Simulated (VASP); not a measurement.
A 63-atom supercell of AlAs (zinc blende) holds As vacancy in charge state +1. It is relaxed twice, with the total moment held at 0 and at 2 μB. Method: PBE GGA, VASP's PBE PAW potentials (set 64) (plane waves; VASP). Run with PREC = Normal, LREAL = Auto, ISYM = 0, NELECT = 250.0, EDIFF = 1E-5, 400 eV cut-off, 1×1×1 Γ-centred mesh, Gaussian smearing of 0.050 eV, potentials Al As.

The cell is charged, with a uniform compensating background. The supercell is sampled at Γ alone, which is coarse: total energies, pressure and levels can be off, energies of defects by several tenths of an eV.

Question: Which spin state lies lower, and by how much?

Answer: The state with 0 μB lies lower, by 1.54 eV.

The cell is a supercell with a defect, built from AlAs (zinc blende).
